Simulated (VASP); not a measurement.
# KTaS3 (Pm-3m) in VASP: a series of runs

The runs below take KTaS3 through single point, relaxation of cell and atoms, with PBE.

Everything below comes from runs of VASP 6.6.1. Logs are shortened: lines on timing, memory, paths and dates and some standing lists are left out, and cuts for length are marked.

### Step 1. The cell of the first run

It takes space group Pm-3m (No. 221, cubic). The conventional cell has a = 4.862 Å, b = 4.862 Å, c = 4.862 Å, α = 90.00°, β = 90.00°, γ = 90.00°. Within 4.5 Å of K (site symmetry m-3m) lie 12 S at 3.44 Å and 8 Ta at 4.21 Å. Within 3.2 Å of Ta (site symmetry m-3m) lie 6 S at 2.43 Å. S (site symmetry 4/mmm) has 2 Ta at 2.43 Å within 3.2 Å.

### Step 2. Single point, PBE

INCAR

```
SYSTEM = KTaS3
PREC = Accurate
ENCUT = 520
EDIFF = 1E-6
ISMEAR = 0
SIGMA = 0.03
LREAL = .FALSE.
LASPH = .TRUE.
NELM = 60
ALGO = Normal
ISIF = 2
LWAVE = .FALSE.
LCHARG = .TRUE.
GGA = PE
LELF = .TRUE.
LVHAR = .TRUE.
NBANDS = 27
```

KPOINTS

```
regular mesh
0
G
  6 6 6
  0 0 0
```

POSCAR

```
KTaS3
1.0
    4.8623267925      0.0000000000      0.0000000000
    0.0000000000      4.8623267925      0.0000000000
    0.0000000000      0.0000000000      4.8623267925
K Ta S
1 1 3
Direct
    0.5000000000      0.5000000000      0.5000000000
    0.0000000000      0.0000000000      0.0000000000
    0.0000000000      0.5000000000      0.0000000000
    0.0000000000      0.0000000000      0.5000000000
    0.5000000000      0.0000000000      0.0000000000
```

Potentials or basis: VASP PAW PBE potentials, release 64 (K_sv, Ta_pv, S).

On the command line:

```
> cat potpaw_PBE.64/K_sv/POTCAR potpaw_PBE.64/Ta_pv/POTCAR potpaw_PBE.64/S/POTCAR > POTCAR
> mpirun -np 1 vasp_std > vasp.out
```

OUTCAR:

```text
SYSTEM = KTaS3
   PREC = Accurate
   ENCUT = 520
   EDIFF = 1E-6
   ISMEAR = 0
   LREAL = .FALSE.
   LASPH = .TRUE.
   NELM = 60
   ISIF = 2
   GGA = PE

 ion  position               nearest neighbor table
   1  0.500  0.500  0.500-
   2  0.000  0.000  0.000-   3 2.43   4 2.43   5 2.43   4 2.43   3 2.43   5 2.43
   3  0.000  0.500  0.000-   2 2.43   2 2.43
   4  0.000  0.000  0.500-   2 2.43   2 2.43
   5  0.500  0.000  0.000-   2 2.43   2 2.43

  LATTYP: Found a simple cubic cell.
 ALAT       =     4.8623267925

  Lattice vectors:

 A1 = (   4.8623267925,   0.0000000000,   0.0000000000)
 A2 = (   0.0000000000,   4.8623267925,   0.0000000000)
 A3 = (   0.0000000000,   0.0000000000,   4.8623267925)

Analysis of symmetry for initial positions (statically):
=====================================================================
 Subroutine PRICEL returns:
 Original cell was already a primitive cell.

 Routine SETGRP: Setting up the symmetry group for a
 simple cubic supercell.

 Subroutine GETGRP returns: Found 48 space group operations
 (whereof 48 operations were pure point group operations)
 out of a pool of 48 trial point group operations.

The static configuration has the point symmetry O_h .

Analysis of symmetry for dynamics (positions and initial velocities):
=====================================================================
 Subroutine PRICEL returns:
 Original cell was already a primitive cell.

 Routine SETGRP: Setting up the symmetry group for a
 simple cubic supercell.

 Subroutine GETGRP returns: Found 48 space group operations
 (whereof 48 operations were pure point group operations)
 out of a pool of 48 trial point group operations.

The dynamic configuration has the point symmetry O_h .

 Subroutine INISYM returns: Found 48 space group operations
 (whereof 48 operations are pure point group operations),
 and found     1 'primitive' translations

----------------------------------------------------------------------------------------

                                     Primitive cell

  volume of cell :     114.9562

  direct lattice vectors                    reciprocal lattice vectors
     4.862326793  0.000000000  0.000000000     0.205662853  0.000000000  0.000000000
     0.000000000  4.862326793  0.000000000     0.000000000  0.205662853  0.000000000
     0.000000000  0.000000000  4.862326793     0.000000000  0.000000000  0.205662853

  length of vectors
     4.862326793  4.862326793  4.862326793     0.205662853  0.205662853  0.205662853

  position of ions in fractional coordinates (direct lattice)
     0.500000000  0.500000000  0.500000000
     0.000000000  0.000000000  0.000000000
     0.000000000  0.500000000  0.000000000
     0.000000000  0.000000000  0.500000000
     0.500000000  0.000000000  0.000000000

  ion indices of the primitive-cell ions
   primitive index   ion index
                 1           1
                 2           2
                 3           3
                 4           4
                 5           5

----------------------------------------------------------------------------------------

 KPOINTS: regular mesh

Automatic generation of k-mesh.
 Grid dimensions read from file:
 generate k-points for:    6    6    6

 Generating k-lattice:

  Cartesian coordinates                     Fractional coordinates (reciprocal lattice)
     0.034277142  0.000000000  0.000000000     0.166666667  0.000000000  0.000000000
     0.000000000  0.034277142  0.000000000     0.000000000  0.166666667  0.000000000
     0.000000000  0.000000000  0.034277142     0.000000000  0.000000000  0.166666667

  Length of vectors
     0.034277142  0.034277142  0.034277142

  Shift w.r.t. Gamma in fractional coordinates (k-lattice)
     0.000000000  0.000000000  0.000000000

 Subroutine IBZKPT returns following result:
 ===========================================

 Found     20 irreducible k-points:

 Following reciprocal coordinates:
            Coordinates               Weight
  0.000000  0.000000  0.000000      1.000000
  0.166667  0.000000  0.000000      6.000000
  0.333333  0.000000  0.000000      6.000000
  0.500000  0.000000  0.000000      3.000000
  0.166667  0.166667  0.000000     12.000000
  0.333333  0.166667  0.000000     24.000000
[... 12 lines left out ...]
  0.500000  0.500000  0.333333      6.000000
  0.500000  0.500000  0.500000      1.000000
   k-points           NKPTS =     20   k-points in BZ     NKDIM =     20   number of bands    NBANDS=     27
   number of dos      NEDOS =    301   number of ions     NIONS =      5
   total plane-waves  NPLWV =  46656
   dimension x,y,z NGX =    36 NGY =   36 NGZ =   36
   dimension x,y,z NGXF=    72 NGYF=   72 NGZF=   72
   ions per type =               1   1   3
   NGX,Y,Z   is equivalent  to a cutoff of  12.31, 12.31, 12.31 a.u.
   NGXF,Y,Z  is equivalent  to a cutoff of  24.62, 24.62, 24.62 a.u.
 SYSTEM =  KTaS3
   PREC   = accura    normal or accurate (medium, high low for compatibility)
   ISTART =      0    job   : 0-new  1-cont  2-samecut
   ICHARG =      2    charge: 1-file 2-atom 10-const
   ISPIN  =      1    spin polarized calculation?
   LNONCOLLINEAR =      F non collinear calculations
   LSORBIT =      F    spin-orbit coupling
   LASPH  =      T    aspherical Exc in radial PAW
   ENCUT  =  520.0 eV  38.22 Ry    6.18 a.u.   9.04  9.04  9.04*2*pi/ulx,y,z
   NELM   =     60;   NELMIN=  2; NELMDL= -5     # of ELM steps
   EDIFF  = 0.1E-05   stopping-criterion for ELM
   LREAL  =      F    real-space projection
   EDIFFG = 0.1E-04   stopping-criterion for IOM
   NSW    =      0    number of steps for IOM
   IBRION =     -1    ionic relax: 0-MD 1-quasi-New 2-CG
   NFREE  =      0    steps in history (QN), initial steepest desc. (CG)
   ISIF   =      2    stress and relaxation
   ISYM   =      2    0-nonsym 1-usesym 2-fastsym
   POTIM  = 0.5000    time-step for ionic-motion
   TEBEG  =    0.0;   TEEND  =   0.0 temperature during run
   PSTRESS=    0.0 pullay stress
   NELECT =      38.0000    total number of electrons
   NUPDOWN=      -1.0000    fix difference up-down
   EMIN   =  10.00;   EMAX   =-10.00  energy-range for DOS
   EFERMI =   0.00;   METHOD = LEGACY
   ISMEAR =     0;   SIGMA  =   0.03  broadening in eV -4-tet -1-fermi 0-gaus
   EFERMI_NEDOS =   21; number of points for ismear=-14 and -15
   IALGO  =     38    algorithm
   IMIX   =      4    mixing-type and parameters
     AMIX     =   0.40;   BMIX     =  1.00
     AMIX_MAG =   1.60;   BMIX_MAG =  1.00
  volume/ion in A,a.u.               =      22.99       155.15
  Fermi-wavevector in a.u.,A,eV,Ry     =   1.131945  2.139065 17.433129  1.281299
  Thomas-Fermi vector in A             =   2.268645
   LORBIT       =      0    0 simple, 1 ext, 2 COOP (PROOUT), +10 PAW based schemes
   GGA     = PE    functional components
   LHFCALC =     F    Hartree Fock is set to
   AEXX    =    0.0000 exact exchange contribution
   IVDW    =     0    specifies the selected vdW correction
   LEPSILON=     F    determine dielectric tensor
   LRPA    =     F    only Hartree local field effects (RPA)
 non-spin polarized calculation
 Gauss-broadening in eV      SIGMA  =   0.03
  energy-cutoff  :      520.00
  volume of cell :      114.96
 maximum number of plane-waves:      3136
   NGX = 19   NGY = 19   NGZ = 19

 number of electron      37.9999994 magnetization

 Free energy of the ion-electron system (eV)
  ---------------------------------------------------
  ext. energy  EPLUGINS =         0.00000000
  ---------------------------------------------------
  free energy    TOTEN  =       -30.18016354 eV

  energy without entropy =      -30.18016354  energy(sigma->0) =      -30.18016354

 E-fermi :   2.9432     XC(G=0):  -9.3678

 val. band max:        2.8341542206   @ k =   0.5000   0.3333   0.3333
 cond. band min:       3.0470779897   @ k =   0.5000   0.5000   0.0000
 fundamental gap:      0.2129237691
 Fermi energy:         2.9432259874

 k-point     1 :       0.0000    0.0000    0.0000
  band No.  band energies     occupation
      1     -32.5089      2.00000
      2     -32.5089      2.00000
      3     -32.5089      2.00000
      4     -26.3618      2.00000
      5     -10.3944      2.00000
      6      -9.8682      2.00000
[... 19 lines left out ...]
     26       8.0625      0.00000
     27       8.1765      0.00000

 k-point     2 :       0.1667    0.0000    0.0000
  band No.  band energies     occupation
      1     -32.5107      2.00000
      2     -32.5089      2.00000
      3     -32.5089      2.00000
      4     -26.3615      2.00000
      5     -10.3758      2.00000
      6      -9.8666      2.00000
[... 19 lines left out ...]
     26       8.3592      0.00000
     27       8.5969      0.00000

 k-point     3 :       0.3333    0.0000    0.0000
  band No.  band energies     occupation
      1     -32.5143      2.00000
      2     -32.5088      2.00000
      3     -32.5088      2.00000
      4     -26.3609      2.00000
      5     -10.3866      2.00000
      6      -9.8632      2.00000
[... 19 lines left out ...]
     26       8.9329      0.00000
     27       9.5739      0.00000

 k-point     4 :       0.5000    0.0000    0.0000
  band No.  band energies     occupation
      1     -32.5161      2.00000
      2     -32.5087      2.00000
      3     -32.5087      2.00000
      4     -26.3606      2.00000
      5     -10.4046      2.00000
      6      -9.8615      2.00000
[... 19 lines left out ...]
     26       9.4754      0.00000
     27       9.7228      0.00000

 k-point     5 :       0.1667    0.1667    0.0000
  band No.  band energies     occupation
      1     -32.5107      2.00000
      2     -32.5107      2.00000
      3     -32.5088      2.00000
      4     -26.3612      2.00000
      5     -10.3352      2.00000
      6      -9.9091      2.00000
[... 19 lines left out ...]
     26       8.8102      0.00000
     27       8.8400      0.00000

 k-point     6 :       0.3333    0.1667    0.0000
  band No.  band energies     occupation
      1     -32.5143      2.00000
      2     -32.5106      2.00000
      3     -32.5087      2.00000
      4     -26.3606      2.00000
      5     -10.3095      2.00000
      6      -9.9124      2.00000
[... 324 lines left out ...]
      1     -32.5141      2.00000
      2     -32.5141      2.00000
      3     -32.5141      2.00000
      4     -26.3593      2.00000
      5     -10.0157      2.00000
      6      -9.9134      2.00000
[... 19 lines left out ...]
     26       9.9309      0.00000
     27      10.0587      0.00000

 k-point    18 :       0.5000    0.3333    0.3333
  band No.  band energies     occupation
      1     -32.5159      2.00000
      2     -32.5140      2.00000
      3     -32.5140      2.00000
      4     -26.3590      2.00000
      5      -9.9755      2.00000
      6      -9.9302      2.00000
[... 19 lines left out ...]
     26       9.8356      0.00000
     27       9.9470      0.00000

 k-point    19 :       0.5000    0.5000    0.3333
  band No.  band energies     occupation
      1     -32.5158      2.00000
      2     -32.5158      2.00000
      3     -32.5140      2.00000
      4     -26.3588      2.00000
      5      -9.9284      2.00000
      6      -9.9284      2.00000
[... 19 lines left out ...]
     26       9.3292      0.00000
     27       9.8102      0.00000

 k-point    20 :       0.5000    0.5000    0.5000
  band No.  band energies     occupation
      1     -32.5158      2.00000
      2     -32.5158      2.00000
      3     -32.5158      2.00000
      4     -26.3585      2.00000
      5      -9.9009      2.00000
      6      -9.9009      2.00000
[... 19 lines left out ...]
     26       8.7983      0.00000
     27      11.4078      0.00000

------------------------ aborting loop because EDIFF is reached ----------------------------------------

  FORCE on cell =-STRESS in cart. coord.  units (eV):
  Direction    XX          YY          ZZ          XY          YZ          ZX
  --------------------------------------------------------------------------------------
  -------------------------------------------------------------------------------------
  Total        0.0198975      0.0198975      0.0198975      0.0000000     -0.0000000      0.0000000
  in kB        0.2773168      0.2773168      0.2773168      0.0000000     -0.0000000      0.0000000
  external PRESSURE =       0.2773168 kB  Pullay stress =       0.0000000 kB

 VOLUME and BASIS-vectors are now :
 -----------------------------------------------------------------------------
  energy-cutoff  :      520.00
  volume of cell :      114.96
      direct lattice vectors                 reciprocal lattice vectors
     4.862326793  0.000000000  0.000000000     0.205662853  0.000000000  0.000000000
     0.000000000  4.862326793  0.000000000     0.000000000  0.205662853  0.000000000
     0.000000000  0.000000000  4.862326793     0.000000000  0.000000000  0.205662853

 POSITION                                       TOTAL-FORCE (eV/Angst)
 -----------------------------------------------------------------------------------
      2.43116      2.43116      2.43116         0.000000      0.000000      0.000000
      0.00000      0.00000      0.00000         0.000000      0.000000      0.000000
      0.00000      2.43116      0.00000         0.000000      0.000000      0.000000
      0.00000      0.00000      2.43116         0.000000      0.000000      0.000000
      2.43116      0.00000      0.00000         0.000000      0.000000      0.000000
 -----------------------------------------------------------------------------------
    total drift:                                0.000000      0.000000     -0.000000

  FREE ENERGIE OF THE ION-ELECTRON SYSTEM (eV)
  ---------------------------------------------------
  free  energy   TOTEN  =       -30.1801635397 eV

  energy  without entropy=      -30.1801635363  energy(sigma->0) =      -30.18016354
```

Wall time 50 s (1 thread of Intel Xeon Platinum 8259CL at 2.50GHz (Skylake/Cascade Lake), shared host); peak memory 0.23 GiB.

Results:

* Free energy: -30.1802 eV
* Pressure: 0.0 GPa
* Band gap on the k mesh: zero (bands 19 and 20 overlap by 0.56 eV)

Caveat: spin-orbit coupling is left out, which moves the levels of the heavy elements.

### Step 3. Relaxation of cell and atoms, PBE

This run uses another cell than the first one, of 16.52 Å³/atom.

INCAR

```
SYSTEM = KTaS3
PREC     = Accurate       ! precision mode
ENCUT    = 600            ! plane-wave cutoff, eV
EDIFF    = 1E-6           ! SCF threshold, eV
ISMEAR   = 0              ! smearing method
SIGMA    = 0.03           ! smearing width, eV
LREAL    = .False.        ! projectors in reciprocal space
LASPH    = .True.         ! aspherical terms in the spheres
NELM     = 80             ! most SCF steps
ALGO     = Normal         ! electronic algorithm
ISIF     = 3              ! what is computed and relaxed
LWAVE    = .False.        ! write WAVECAR
LCHARG   = .False.        ! write CHGCAR
GGA      = PE             ! functional
IBRION   = 2              ! ionic algorithm
NSW      = 80             ! ionic steps
EDIFFG   = -0.02          ! ionic threshold
```

KPOINTS

```
Automatic mesh
0
Gamma
  6 6 6
  0 0 0
```

Edit POSCAR of step 2 so:

```diff
@@ -2,5 +2,5 @@
 1.0
-    4.8623267925      0.0000000000      0.0000000000
-    0.0000000000      4.8623267925      0.0000000000
-    0.0000000000      0.0000000000      4.8623267925
+    4.3553157497      0.0000000000      0.0000000000
+    0.0000000000      4.3553157497      0.0000000000
+    0.0000000000      0.0000000000      4.3553157497
 K Ta S
```

Potentials or basis: VASP PAW PBE potentials, release 64 (K_sv, Ta_pv, S).

On the command line:

```
> cat potpaw_PBE.64/K_sv/POTCAR potpaw_PBE.64/Ta_pv/POTCAR potpaw_PBE.64/S/POTCAR > POTCAR
> mpirun -np 1 vasp_std > vasp.out
```

It took 2.8 min on 1 thread of Intel Xeon Platinum 8259CL at 2.50GHz (Skylake/Cascade Lake), shared host; peak memory 0.24 GiB.

Results (log left out):

| Property | Result |
| --- | --- |
| Free energy | -30.1719 eV |
| Relaxed volume | 22.99 Å³/atom |
| Relaxed cell | a = 4.863 Å, b = 4.863 Å, c = 4.863 Å, α = 90.00°, β = 90.00°, γ = 90.00° |
| Space group after relaxing (to 0.1 Å) | Pm-3m (No. 221) |
| Energy gained by relaxing | 834.4 meV/atom |
| Ionic steps | 5 |
| Pressure after relaxing | 0.0 GPa |
| Band gap on the k mesh | zero (bands 19 and 20 overlap by 0.56 eV) |

Step by step:
```csv
step,energy change (eV),largest force (eV/Å),pressure (GPa),volume (Å³)
1,0.0000,0.0000,54.76,82.62
2,-0.8612,0.0000,-13.28,170.20
3,-4.1600,0.0000,-1.62,117.35
4,-4.1708,0.0000,-0.57,115.80
5,-4.1722,0.0000,0.01,114.97
```

Final structure:
```
CELL_PARAMETERS angstrom
4.86257 0.00000 0.00000
0.00000 4.86257 0.00000
0.00000 0.00000 4.86257
ATOMIC_POSITIONS crystal
K 0.50000 0.50000 0.50000
Ta 0.00000 0.00000 0.00000
S 0.00000 0.50000 0.00000
S 0.00000 0.00000 0.50000
S 0.50000 0.00000 0.00000
```

Levels at points of the mesh, in eV from the Fermi level:
| k point | band 15 | band 16 | band 17 | band 18 | band 19 | band 20 | band 21 | band 22 | band 23 |
| --- | --- | --- | --- | --- | --- | --- | --- | --- | --- |
| (0.00, 0.00, 0.00) | -1.15 | -1.15 | -0.52 | -0.52 | -0.52 | -0.41 | -0.41 | -0.41 | 1.98 |
| (0.50, 0.00, 0.00) | -2.90 | -2.37 | -1.65 | -0.80 | -0.80 | -0.34 | 2.04 | 2.40 | 2.40 |
| (0.50, 0.50, 0.00) | -2.97 | -2.61 | -1.83 | -1.83 | 0.10 | 2.38 | 2.38 | 2.52 | 2.82 |
| (0.50, 0.50, 0.50) | -4.21 | -4.21 | 0.15 | 0.15 | 0.15 | 2.97 | 2.97 | 2.97 | 4.46 |

Caveat: the volume moved by over 15 % at a fixed basis, so the end points are rough; spin-orbit coupling is left out, which moves the levels of the heavy elements.
